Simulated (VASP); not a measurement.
A convergence study with VASP on InAs (zinc blende): a few settings are varied, all else stays as given below, so the limit is that of these other settings. The cell's lengths are 1 % over those of the tabulated start and one atom is moved, so it is off equilibrium.

```yaml
crystal:
  lattice:
    - [0.00000, 3.06030, 3.06030]
    - [3.06030, 0.00000, 3.06030]
    - [3.06030, 3.06030, 0.00000]
  atoms:
    - { symbol: In, position: [0.00000, 0.00000, 0.00000] }
    - { symbol: As, position: [0.24010, 0.25990, 0.25990] }
```

Calculation: LDA (Ceperley-Alder, Perdew-Zunger), VASP's LDA PAW potentials (set 64) (plane waves; VASP). The last row used: LREAL = Auto, 600 eV cut-off, 6×6×6 Γ-centred mesh, Gaussian smearing of 0.050 eV, potentials In_d As.

| setting | E (eV/atom) | pressure (GPa) | plane waves |
|---|---|---|---|
| ENCUT = 300, LREAL = .FALSE., PREC = Normal | -4.4893 | -2.50 | 692 |
| ENCUT = 400, LREAL = .FALSE., PREC = Normal | -4.4897 | -2.29 | 1056 |
| ENCUT = 500, LREAL = .FALSE., PREC = Normal | -4.4898 | -2.26 | 1464 |
| ENCUT = 600, LREAL = .FALSE., PREC = Normal | -4.4898 | -2.25 | 1932 |
| ENCUT = 300, LREAL = .FALSE., PREC = Accurate | -4.4893 | -2.49 | 692 |
| ENCUT = 400, LREAL = .FALSE., PREC = Accurate | -4.4897 | -2.30 | 1056 |
| ENCUT = 500, LREAL = .FALSE., PREC = Accurate | -4.4898 | -2.26 | 1464 |
| ENCUT = 600, LREAL = .FALSE., PREC = Accurate | -4.4898 | -2.25 | 1932 |
| ENCUT = 300, LREAL = Auto, PREC = Normal | -4.4883 | -2.44 | 692 |
| ENCUT = 400, LREAL = Auto, PREC = Normal | -4.4899 | -2.30 | 1056 |
| ENCUT = 500, LREAL = Auto, PREC = Normal | -4.4909 | -1.96 | 1464 |
| ENCUT = 600, LREAL = Auto, PREC = Normal | -4.4911 | -2.24 | 1932 |
| ENCUT = 300, LREAL = Auto, PREC = Accurate | -4.4895 | -2.51 | 692 |
| ENCUT = 400, LREAL = Auto, PREC = Accurate | -4.4900 | -2.29 | 1056 |
| ENCUT = 500, LREAL = Auto, PREC = Accurate | -4.4900 | -2.33 | 1464 |
| ENCUT = 600, LREAL = Auto, PREC = Accurate | -4.4913 | -2.18 | 1932 |

With LREAL = .FALSE., energy and pressure settle as the cut-off rises. With LREAL = Auto, which projects in real space, they scatter from one cut-off to the next and don't settle by 600 eV. That scatter is a numerical error of the real-space projection, not a property of InAs.

Left out are rungs that failed or repeat a setting and relaxations that didn't move; long series are thinned to 24 rows.

The compound is InAs in the zinc blende structure. The cell was not relaxed at this level, it is distorted from the ideal structure.
